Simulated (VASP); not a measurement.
Output of a VASP run:

**OSZICAR**
```
       N       E                     dE             d eps       ncg     rms          rms(c)
DAV:   1     0.271022838831E+03    0.27102E+03   -0.17285E+04   520   0.138E+03
DAV:   2    -0.601189328961E+02   -0.33114E+03   -0.32222E+03   646   0.314E+02
DAV:   3    -0.103423184728E+03   -0.43304E+02   -0.43010E+02   588   0.130E+02
DAV:   4    -0.105166420856E+03   -0.17432E+01   -0.17322E+01   660   0.311E+01
DAV:   5    -0.105199722101E+03   -0.33301E-01   -0.33281E-01   646   0.385E+00    0.475E+00
DAV:   6    -0.100053942466E+03    0.51458E+01   -0.22227E+00   684   0.140E+01    0.333E+00
DAV:   7    -0.944242330853E+02    0.56297E+01   -0.16296E+00   554   0.700E+00    0.121E+00
DAV:   8    -0.956336816555E+02   -0.12094E+01   -0.57407E-01   640   0.404E+00    0.521E-01
DAV:   9    -0.957507402606E+02   -0.11706E+00   -0.64969E-01   524   0.595E+00    0.774E-01
DAV:  10    -0.962358259441E+02   -0.48509E+00   -0.19487E-01   524   0.355E+00    0.409E-01
DAV:  11    -0.962168727635E+02    0.18953E-01   -0.22961E-02   600   0.117E+00    0.143E-01
DAV:  12    -0.962541068934E+02   -0.37234E-01   -0.77231E-02   522   0.248E+00    0.307E-01
DAV:  13    -0.962674030360E+02   -0.13296E-01   -0.12463E-02   528   0.995E-01    0.101E-01
DAV:  14    -0.962709537661E+02   -0.35507E-02   -0.34059E-03   534   0.469E-01    0.705E-02
DAV:  15    -0.962691660478E+02    0.17877E-02   -0.72741E-04   556   0.237E-01    0.331E-02
DAV:  16    -0.962710948449E+02   -0.19288E-02   -0.10542E-03   530   0.293E-01    0.371E-02
DAV:  17    -0.962711236028E+02   -0.28758E-04   -0.94175E-05   632   0.857E-02    0.284E-02
DAV:  18    -0.962710989225E+02    0.24680E-04   -0.89319E-06   582   0.307E-02    0.162E-02
DAV:  19    -0.962711623345E+02   -0.63412E-04   -0.12014E-05   532   0.313E-02    0.120E-02
DAV:  20    -0.962711756283E+02   -0.13294E-04   -0.32910E-06   516   0.159E-02    0.731E-03
DAV:  21    -0.962711844229E+02   -0.87946E-05   -0.45338E-06   516   0.198E-02    0.405E-03
DAV:  22    -0.962711841583E+02    0.26460E-06   -0.18972E-07   324   0.450E-03
   1 F= -.96271184E+02 E0= -.96271184E+02  d E =-.962712E+02
```

**OUTCAR**
```
------------------------ aborting loop because EDIFF is reached ----------------------------------------
  FORCE on cell =-STRESS in cart. coord.  units (eV):
  Direction    XX          YY          ZZ          XY          YZ          ZX
  --------------------------------------------------------------------------------------
  Total        0.0172981      0.0172981      0.0172981     -0.0000000      0.0000000     -0.0000000
  in kB        0.1393358      0.1393358      0.1393358     -0.0000000      0.0000000     -0.0000000
  external PRESSURE =       0.1393358 kB  Pullay stress =       0.0000000 kB
  volume of cell :      198.90
      direct lattice vectors                 reciprocal lattice vectors
     5.837341702  0.000000000  0.000000000     0.171310855  0.000000000  0.000000000
     0.000000000  5.837341702  0.000000000     0.000000000  0.171310855  0.000000000
     0.000000000  0.000000000  5.837341702     0.000000000  0.000000000  0.171310855
 POSITION                                       TOTAL-FORCE (eV/Angst)
 -----------------------------------------------------------------------------------
      0.00000      0.00000      0.00000         0.000000      0.000000      0.000000
      2.91867      2.91867      2.91867         0.000000      0.000000      0.000000
      2.91867      0.00000      2.91867         0.000000      0.000000      0.000000
      0.00000      2.91867      2.91867         0.000000      0.000000      0.000000
      2.91867      2.91867      0.00000         0.000000      0.000000      0.000000
 -----------------------------------------------------------------------------------
    total drift:                                0.000000      0.000000     -0.000000
  FREE ENERGIE OF THE ION-ELECTRON SYSTEM (eV)
  ---------------------------------------------------
  free  energy   TOTEN  =       -96.2711841583 eV

  energy  without entropy=      -96.2711841583  energy(sigma->0) =      -96.27118416

 reached required accuracy - stopping structural energy minimisation
```
(Selected blocks of OUTCAR.)

**POSCAR**
```
CsSnBr3
1
    5.8373417025    -0.0000000000     0.0000000000
   -0.0000000000     5.8373417025     0.0000000000
   -0.0000000000    -0.0000000000     5.8373417025
Cs Sn Br
1 1 3
Direct
  0.0000000000   0.0000000000   0.0000000000
  0.5000000000   0.5000000000   0.5000000000
  0.5000000000   0.0000000000   0.5000000000
  0.0000000000   0.5000000000   0.5000000000
  0.5000000000   0.5000000000   0.0000000000
```

**Question.** Reconstruct the remaining input files.

**Answer.** Several could match; the one computed here: the input of the run itself, r2SCAN meta-GGA, plane waves, VASP's PBE PAW potentials (set 64).

File KPOINTS:
```
Regular mesh
0
gamma
4 4 4
```

### INCAR
```
# general
SYSTEM =CsSnBr3
PREC   =Accurate
ENCUT  =400   # plane-wave cut-off (eV)
LREAL  =.FALSE.   # projection in real space or not
LASPH  =.TRUE.   # aspherical one-centre terms

# electronic loop
EDIFF  =1E-6
NELM   =100   # most electronic steps
ALGO   =Normal
LMAXMIX=4   # l cut-off of mixed one-centre charges
LMIXTAU=.TRUE.

# smearing
ISMEAR =0
SIGMA  =0.05

# functional
METAGGA=R2SCAN

# ions
IBRION =2   # conjugate gradients
NSW    =60   # most ionic steps
ISIF   =3   # ions, shape and volume
EDIFFG =-0.02   # ionic stop

# output
LWAVE  =.FALSE.
LCHARG =.FALSE.
```

POTCAR, in this order: Cs_sv Sn_d Br (PBE.64 set). Program: vasp_std.

The structure comes from a computed database's CsSnBr3 entry (Pm-3m); how it stands against other phases isn't given here. It was relaxed first. The start is the result of an earlier pass.
